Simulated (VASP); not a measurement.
# ZrAs (P6/mmm) in VASP: a series of runs

Runs on ZrAs. Level: PBE. Tasks: single point, relaxation of cell and atoms.

All numbers are computed with VASP 6.6.1; they aren't measurements. Logs are shortened: lines on timing, memory, paths and dates and some standing lists are left out, and cuts for length are marked.

### 1 The cell of the first run

Symmetry: P6/mmm, No. 191, hexagonal system. The conventional cell has a = 3.104 Å, b = 3.104 Å, c = 5.401 Å, α = 90.00°, β = 90.00°, γ = 120.00°. Zr (site symmetry 6/mmm) has 2 As at 2.70 Å and 6 Zr at 3.10 Å within 3.6 Å. Within 3.6 Å of As (site symmetry 6/mmm) lie 2 Zr at 2.70 Å and 6 As at 3.10 Å.

The cell was generated, and may not be a known phase.

### 2 Single point, PBE

INCAR

```
SYSTEM = ZrAs
ALGO = Normal
EDIFF = 1E-6
ENCUT = 520
GGA = PE
ISIF = 2
ISMEAR = 0
LASPH = .TRUE.
LCHARG = .FALSE.
LREAL = .FALSE.
LWAVE = .FALSE.
NBANDS = 16
NELM = 100
PREC = Accurate
SIGMA = 0.1
```

KPOINTS

```
k-points
0
G
  21 21 10
  0 0 0
```

POSCAR

```
ZrAs
1.0
    3.1038027444      0.0000000000      0.0000000000
   -1.5519013722      2.6879720250      0.0000000000
    0.0000000000      0.0000000000      5.4010849350
Zr As
1 1
Direct
    0.0000000000      0.0000000000      0.0000000000
    0.0000000000      0.0000000000      0.5000000000
```

Potentials or basis: VASP PAW PBE potentials, release 64 (Zr_sv, As).

The run is started by

```console
$ cat potpaw_PBE.64/Zr_sv/POTCAR potpaw_PBE.64/As/POTCAR > POTCAR
$ mpirun -np 1 vasp_std > vasp.out
```

OUTCAR:

```text
SYSTEM = ZrAs
   EDIFF = 1E-6
   ENCUT = 520
   GGA = PE
   ISIF = 2
   ISMEAR = 0
   LASPH = .TRUE.
   LREAL = .FALSE.
   NELM = 100
   PREC = Accurate

 ion  position               nearest neighbor table
   1  0.000  0.000  0.000-   2 2.70   2 2.70
   2  0.000  0.000  0.500-   1 2.70   1 2.70

  LATTYP: Found a hexagonal cell.
 ALAT       =     3.1038027444
 C/A-ratio  =     1.7401508342

  Lattice vectors:

 A1 = (   3.1038027444,   0.0000000000,   0.0000000000)
 A2 = (  -1.5519013722,   2.6879720250,   0.0000000000)
 A3 = (   0.0000000000,   0.0000000000,   5.4010849350)

Analysis of symmetry for initial positions (statically):
=====================================================================
 Subroutine PRICEL returns:
 Original cell was already a primitive cell.

 Routine SETGRP: Setting up the symmetry group for a
 hexagonal supercell.

 Subroutine GETGRP returns: Found 24 space group operations
 (whereof 24 operations were pure point group operations)
 out of a pool of 24 trial point group operations.

The static configuration has the point symmetry D_6h.

Analysis of symmetry for dynamics (positions and initial velocities):
=====================================================================
 Subroutine PRICEL returns:
 Original cell was already a primitive cell.

 Routine SETGRP: Setting up the symmetry group for a
 hexagonal supercell.

 Subroutine GETGRP returns: Found 24 space group operations
 (whereof 24 operations were pure point group operations)
 out of a pool of 24 trial point group operations.

The dynamic configuration has the point symmetry D_6h.

 Subroutine INISYM returns: Found 24 space group operations
 (whereof 24 operations are pure point group operations),
 and found     1 'primitive' translations

----------------------------------------------------------------------------------------

                                     Primitive cell

  volume of cell :      45.0609

  direct lattice vectors                    reciprocal lattice vectors
     3.103802744  0.000000000  0.000000000     0.322185423  0.186013841  0.000000000
    -1.551901372  2.687972025  0.000000000     0.000000000  0.372027681  0.000000000
     0.000000000  0.000000000  5.401084935     0.000000000  0.000000000  0.185147986

  length of vectors
     3.103802744  3.103802744  5.401084935     0.372027681  0.372027681  0.185147986

  position of ions in fractional coordinates (direct lattice)
     0.000000000  0.000000000  0.000000000
     0.000000000  0.000000000  0.500000000

  ion indices of the primitive-cell ions
   primitive index   ion index
                 1           1
                 2           2

----------------------------------------------------------------------------------------

 KPOINTS: k-points

Automatic generation of k-mesh.
 Grid dimensions read from file:
 generate k-points for:   21   21   10

 Generating k-lattice:

  Cartesian coordinates                     Fractional coordinates (reciprocal lattice)
     0.015342163  0.008857802  0.000000000     0.047619048  0.000000000  0.000000000
     0.000000000  0.017715604  0.000000000     0.000000000  0.047619048  0.000000000
     0.000000000  0.000000000  0.018514799     0.000000000  0.000000000  0.100000000

  Length of vectors
     0.017715604  0.017715604  0.018514799

  Shift w.r.t. Gamma in fractional coordinates (k-lattice)
     0.000000000  0.000000000  0.000000000

 Subroutine IBZKPT returns following result:
 ===========================================

 Found    288 irreducible k-points:

 Following reciprocal coordinates:
            Coordinates               Weight
  0.000000  0.000000  0.000000      1.000000
  0.047619  0.000000  0.000000      6.000000
  0.095238  0.000000  0.000000      6.000000
  0.142857 -0.000000  0.000000      6.000000
  0.190476  0.000000  0.000000      6.000000
  0.238095  0.000000  0.000000      6.000000
[... 16 lines left out ...]
  0.142857  0.095238  0.000000     12.000000
  0.190476  0.095238  0.000000     12.000000
 [... further k-points ...]
   k-points           NKPTS =    288   k-points in BZ     NKDIM =    288   number of bands    NBANDS=     16
   number of dos      NEDOS =    301   number of ions     NIONS =      2
   total plane-waves  NPLWV =  23040
   dimension x,y,z NGX =    24 NGY =   24 NGZ =   40
   dimension x,y,z NGXF=    48 NGYF=   48 NGZF=   80
   ions per type =               1   1
   NGX,Y,Z   is equivalent  to a cutoff of  12.85, 12.85, 12.31 a.u.
   NGXF,Y,Z  is equivalent  to a cutoff of  25.71, 25.71, 24.62 a.u.
 SYSTEM =  ZrAs
   PREC   = accura    normal or accurate (medium, high low for compatibility)
   ISTART =      0    job   : 0-new  1-cont  2-samecut
   ICHARG =      2    charge: 1-file 2-atom 10-const
   ISPIN  =      1    spin polarized calculation?
   LNONCOLLINEAR =      F non collinear calculations
   LSORBIT =      F    spin-orbit coupling
   LASPH  =      T    aspherical Exc in radial PAW
   ENCUT  =  520.0 eV  38.22 Ry    6.18 a.u.   5.77  5.77 10.04*2*pi/ulx,y,z
   NELM   =    100;   NELMIN=  2; NELMDL= -5     # of ELM steps
   EDIFF  = 0.1E-05   stopping-criterion for ELM
   LREAL  =      F    real-space projection
   EDIFFG = 0.1E-04   stopping-criterion for IOM
   NSW    =      0    number of steps for IOM
   IBRION =     -1    ionic relax: 0-MD 1-quasi-New 2-CG
   NFREE  =      0    steps in history (QN), initial steepest desc. (CG)
   ISIF   =      2    stress and relaxation
   ISYM   =      2    0-nonsym 1-usesym 2-fastsym
   POTIM  = 0.5000    time-step for ionic-motion
   TEBEG  =    0.0;   TEEND  =   0.0 temperature during run
   PSTRESS=    0.0 pullay stress
   NELECT =      17.0000    total number of electrons
   NUPDOWN=      -1.0000    fix difference up-down
   EMIN   =  10.00;   EMAX   =-10.00  energy-range for DOS
   EFERMI =   0.00;   METHOD = LEGACY
   ISMEAR =     0;   SIGMA  =   0.10  broadening in eV -4-tet -1-fermi 0-gaus
   EFERMI_NEDOS =   21; number of points for ismear=-14 and -15
   IALGO  =     38    algorithm
   IMIX   =      4    mixing-type and parameters
     AMIX     =   0.40;   BMIX     =  1.00
     AMIX_MAG =   1.60;   BMIX_MAG =  1.00
  volume/ion in A,a.u.               =      22.53       152.04
  Fermi-wavevector in a.u.,A,eV,Ry     =   1.182927  2.235407 19.038846  1.399316
  Thomas-Fermi vector in A             =   2.319171
   LORBIT       =      0    0 simple, 1 ext, 2 COOP (PROOUT), +10 PAW based schemes
   GGA     = PE    functional components
   LHFCALC =     F    Hartree Fock is set to
   AEXX    =    0.0000 exact exchange contribution
   IVDW    =     0    specifies the selected vdW correction
   LEPSILON=     F    determine dielectric tensor
   LRPA    =     F    only Hartree local field effects (RPA)
 non-spin polarized calculation
 Gauss-broadening in eV      SIGMA  =   0.10
  energy-cutoff  :      520.00
  volume of cell :       45.06
 maximum number of plane-waves:      1230
 NGX is ok and might be reduce to    24
   NGX = 11   NGY = 11   NGZ = 21

 number of electron      17.0000001 magnetization

 Free energy of the ion-electron system (eV)
  ---------------------------------------------------
  ext. energy  EPLUGINS =         0.00000000
  ---------------------------------------------------
  free energy    TOTEN  =       -12.80136013 eV

  energy without entropy =      -12.78939720  energy(sigma->0) =      -12.79537867

 E-fermi :   7.1048     XC(G=0): -10.5679

 val. band max:        7.1047946362   @ k =   0.2857   0.2857   0.1000
 cond. band min:       7.1055532246   @ k =   0.3333   0.1905   0.3000
 fundamental gap:      0.0007585884
 Fermi energy:         7.1048263715

 k-point     1 :       0.0000    0.0000    0.0000
  band No.  band energies     occupation
      1     -41.7832      2.00000
      2     -19.9214      2.00000
      3     -19.3014      2.00000
      4     -19.3014      2.00000
      5      -5.7282      2.00000
      6       3.5215      2.00000
[... 8 lines left out ...]
     15      15.4668      0.00000
     16      18.1477      0.00000

 k-point     2 :       0.0476    0.0000    0.0000
  band No.  band energies     occupation
      1     -41.7802      2.00000
      2     -19.9180      2.00000
      3     -19.3243      2.00000
      4     -19.3065      2.00000
      5      -5.6878      2.00000
      6       3.5485      2.00000
[... 8 lines left out ...]
     15      15.6322      0.00000
     16      18.2196      0.00000

 k-point     3 :       0.0952    0.0000    0.0000
  band No.  band energies     occupation
      1     -41.7716      2.00000
      2     -19.9081      2.00000
      3     -19.3904      2.00000
      4     -19.3213      2.00000
      5      -5.5672      2.00000
      6       3.6288      2.00000
[... 8 lines left out ...]
     15      16.0605      0.00000
     16      17.8362      0.00000

 k-point     4 :       0.1429   -0.0000    0.0000
  band No.  band energies     occupation
      1     -41.7580      2.00000
      2     -19.8925      2.00000
      3     -19.4928      2.00000
      4     -19.3444      2.00000
      5      -5.3686      2.00000
      6       3.7604      2.00000
[... 8 lines left out ...]
     15      16.6062      0.00000
     16      17.2326      0.00000
[... 324 lines left out ...]
 k-point    22 :       0.0952    0.0952    0.0000
  band No.  band energies     occupation
      1     -41.7503      2.00000
      2     -19.8837      2.00000
      3     -19.5440      2.00000
      4     -19.3636      2.00000
      5      -5.2508      2.00000
      6       3.8384      2.00000
[... 8 lines left out ...]
     15      16.8927      0.00000
     16      17.6649      0.00000

 k-point    23 :       0.1429    0.0952    0.0000
  band No.  band energies     occupation
      1     -41.7337      2.00000
      2     -19.8646      2.00000
      3     -19.6592      2.00000
      4     -19.3984      2.00000
      5      -4.9807      2.00000
      6       4.0164      2.00000
[... 8 lines left out ...]
     15      17.3445      0.00000
     16      17.4232      0.00000

 k-point    24 :       0.1905    0.0952    0.0000
  band No.  band energies     occupation
      1     -41.7149      2.00000
      2     -19.8431      2.00000
      3     -19.7864      2.00000
      4     -19.4377      2.00000
      5      -4.6442      2.00000
      6       4.2381      2.00000
[... 8 lines left out ...]
     15      17.0582      0.00000
     16      17.6057      0.00000

 [... further k-points ...]
[... 5 lines left out ...]
  --------------------------------------------------------------------------------------
  -------------------------------------------------------------------------------------
  Total        0.0069191      0.0069191      0.0326957     -0.0000000      0.0000000      0.0000000
  in kB        0.2460133      0.2460133      1.1625210     -0.0000000      0.0000000      0.0000000
  external PRESSURE =       0.5515159 kB  Pullay stress =       0.0000000 kB

 VOLUME and BASIS-vectors are now :
 -----------------------------------------------------------------------------
  energy-cutoff  :      520.00
  volume of cell :       45.06
      direct lattice vectors                 reciprocal lattice vectors
     3.103802744  0.000000000  0.000000000     0.322185423  0.186013841  0.000000000
    -1.551901372  2.687972025  0.000000000     0.000000000  0.372027681  0.000000000
     0.000000000  0.000000000  5.401084935     0.000000000  0.000000000  0.185147986

 POSITION                                       TOTAL-FORCE (eV/Angst)
 -----------------------------------------------------------------------------------
      0.00000      0.00000      0.00000         0.000000      0.000000      0.000000
      0.00000      0.00000      2.70054         0.000000      0.000000      0.000000
 -----------------------------------------------------------------------------------
    total drift:                                0.000000      0.000000     -0.000000

  FREE ENERGIE OF THE ION-ELECTRON SYSTEM (eV)
  ---------------------------------------------------
  free  energy   TOTEN  =       -12.8013601337 eV

  energy  without entropy=      -12.7893972031  energy(sigma->0) =      -12.79537867
```

Wall time 57 s (1 thread of AMD EPYC 9R45 (Zen 5), shared host); peak memory 0.3 GiB.

What came out:

* Free energy: -12.8014 eV
* Pressure: 0.1 GPa
* Band gap on the k mesh: zero (an odd number of electrons rules out a gap without spin polarisation)

Stress tensor (GPa, compression positive):
```
0.02 0.00 0.00
0.00 0.02 0.00
0.00 0.00 0.12
```

Caveat: an odd number of electrons without spin polarisation forces a metal; a magnetic or distorted state may lie lower.

### 3 Relaxation of cell and atoms, PBE

This run uses another cell than the first one, of 22.36 Å³/atom.

INCAR

```
SYSTEM = ZrAs
  ALGO = Normal
  EDIFF = 1E-7
  EDIFFG = -0.01
  ENCUT = 600
  GGA = PE
  IBRION = 2
  ISIF = 3
  ISMEAR = 0
  LASPH = .True.
  LCHARG = .False.
  LREAL = .False.
  LWAVE = .False.
  NELM = 100
  NSW = 100
  PREC = Accurate
  SIGMA = 0.1
```

KPOINTS

```
k-points
0
Gamma
  21 21 10
  0 0 0
```

POSCAR

```
ZrAs
1.0
    3.0909673067      0.0000000000      0.0000000000
   -1.5454836533      2.6768562099      0.0000000000
    0.0000000000      0.0000000000      5.4053182391
Zr As
1 1
Direct
    0.0000000000      0.0000000000      0.0000000000
    0.0000000000      0.0000000000      0.5000000000
```

Potentials or basis: VASP PAW PBE potentials, release 64 (Zr_sv, As).

The run is started by

```console
$ cat potpaw_PBE.64/Zr_sv/POTCAR potpaw_PBE.64/As/POTCAR > POTCAR
$ mpirun -np 1 vasp_std > vasp.out
```

Run time: 4.6 min. Hardware: 1 thread of AMD EPYC 9R45 (Zen 5), shared host; peak memory 0.35 GiB.

The run converged. Its results:

* Free energy: -12.8013 eV
* Relaxed volume: 22.55 Å³/atom
* Relaxed cell: a = 3.104 Å, b = 3.104 Å, c = 5.403 Å, α = 90.00°, β = 90.00°, γ = 120.00°
* Space group after relaxing (to 0.1 Å): P6/mmm (No. 191)
* Energy gained by relaxing: 0.4 meV/atom
* Ionic steps: 5
* Pressure after relaxing: 0.0 GPa
* Band gap on the k mesh: zero (an odd number of electrons rules out a gap without spin polarisation)

Step by step:
```
step  energy change (eV)  largest force (eV/Å)  pressure (GPa)  volume (Å³)
   1              0.0000                0.0000            0.51        44.72
   2             -0.0008                0.0000           -0.17        45.19
   3             -0.0008                0.0000           -0.07        45.11
   4             -0.0009                0.0000            0.07        45.07
   5             -0.0009                0.0000            0.00        45.09
```

Final structure:
```cif
data_structure
_symmetry_space_group_name_H-M 'P 1'
_symmetry_Int_Tables_number 1
_cell_length_a 3.1042
_cell_length_b 3.1042
_cell_length_c 5.4030
_cell_angle_alpha 90.000
_cell_angle_beta 90.000
_cell_angle_gamma 120.000
_cell_volume 45.09
loop_
_atom_site_label
_atom_site_type_symbol
_atom_site_fract_x
_atom_site_fract_y
_atom_site_fract_z
_atom_site_occupancy
Zr1 Zr 0.00000 0.00000 0.00000 1
As1 As 0.00000 0.00000 0.50000 1
```

Levels at points of the mesh, in eV from the Fermi level:
```csv
k point,band 6,band 7,band 8,band 9,band 10,band 11
"(0.00, 0.00, 0.00)",-3.58,-3.48,1.17,1.17,1.99,3.58
"(0.00, 0.00, 0.50)",-5.75,-2.74,1.18,1.18,2.65,2.65
```

Caveat: an odd number of electrons without spin polarisation forces a metal; a magnetic or distorted state may lie lower.

### 4 Single point, PBE

This run uses another cell than the first one, of 22.36 Å³/atom.

INCAR

```
SYSTEM = ZrAs
PREC     = Accurate       ! precision mode
ENCUT    = 520            ! plane-wave cutoff, eV
EDIFF    = 1E-6           ! SCF threshold, eV
ISMEAR   = 0              ! smearing method
SIGMA    = 0.1            ! smearing width, eV
LREAL    = .FALSE.        ! projectors in reciprocal space
LASPH    = .TRUE.         ! aspherical terms in the spheres
NELM     = 100            ! most SCF steps
ALGO     = Normal         ! electronic algorithm
ISIF     = 2              ! what is computed and relaxed
LWAVE    = .FALSE.        ! write WAVECAR
LCHARG   = .FALSE.        ! write CHGCAR
GGA      = PE             ! functional
NBANDS   = 16             ! bands
```

KPOINTS

```
regular mesh
0
G
  6 6 4
  0 0 0
```

POSCAR

```
ZrAs
1.0
    3.0909673067      0.0000000000      0.0000000000
   -1.5454836533      2.6768562099      0.0000000000
    0.0000000000      0.0000000000      5.4053182391
Zr As
1 1
Direct
    0.0000000000      0.0000000000      0.4373521173
    0.0000000000      0.0000000000      0.9373613827
```

The run is started by

```console
$ cat potpaw_PBE.64/Zr_sv/POTCAR potpaw_PBE.64/As/POTCAR > POTCAR
$ mpirun -np 1 vasp_std > vasp.out
```

Run time: 7.2 s. Hardware: 1 thread of AMD EPYC 9R45 (Zen 5), shared host; peak memory 0.13 GiB.

It converged, with:

| Item | Value |
| --- | --- |
| Free energy | -12.8176 eV |
| Pressure | 0.0 GPa |
| Band gap on the k mesh | zero (an odd number of electrons rules out a gap without spin polarisation) |

Stress tensor (GPa, compression positive):
```
0.01 0.00 0.00
0.00 0.01 0.00
0.00 0.00 0.10
```

Levels at points of the mesh, in eV from the Fermi level:
```tsv
k point	band 4	band 5	band 6	band 7	band 8	band 9	band 10	band 11	band 12	band 13
(0.00, 0.00, 0.00)	-26.24	-12.81	-3.55	-3.36	1.32	1.32	2.05	3.76	3.76	4.42
(0.50, 0.00, 0.00)	-26.47	-9.87	-4.81	-2.10	-1.41	-0.61	1.93	2.73	3.41	3.96
(0.00, 0.00, 0.50)	-26.24	-12.45	-5.69	-2.64	1.33	1.33	2.82	2.82	4.56	5.91
(0.50, 0.00, 0.50)	-26.47	-9.45	-5.25	-3.05	-1.85	0.79	0.97	1.74	4.46	5.82
```

Caveat: the k points lie up to 0.39 Å⁻¹ apart, too coarse for converged energies and pressures of a metal; an odd number of electrons without spin polarisation forces a metal; a magnetic or distorted state may lie lower.

### 5 Overview

| task | cell | k mesh | cutoff (eV) | gap on the mesh (eV) | pressure (GPa) |
| --- | --- | --- | --- | --- | --- |
| single point | a = 3.104, b = 3.104, c = 5.401 Å, angles 90.0, 90.0, 120.0°, 2 atoms | 21 × 21 × 10 | 520 | none | 0.1 |
| relaxation of cell and atoms | relaxed from a = 3.091, b = 3.091, c = 5.405 Å, angles 90.0, 90.0, 120.0°, 2 atoms | 21 × 21 × 10 | 600 | none | 0.0 |
| single point | a = 3.091, b = 3.091, c = 5.405 Å, angles 90.0, 90.0, 120.0°, 2 atoms | 6 × 6 × 4 | 520 | none | 0.0 |

Alike in all rows: level PBE; potentials or basis VASP PAW PBE potentials, release 64 (Zr_sv, As); no spin polarisation; smearing gaussian 0.1 eV.

Caveats: some runs use coarse meshes; an odd number of electrons without spin polarisation forces a metal; a magnetic or distorted state may lie lower.

Absolute energies hang on the potentials; compare differences alone.

The gap in the log of VASP goes by the Fermi energy; the results here count the filled bands.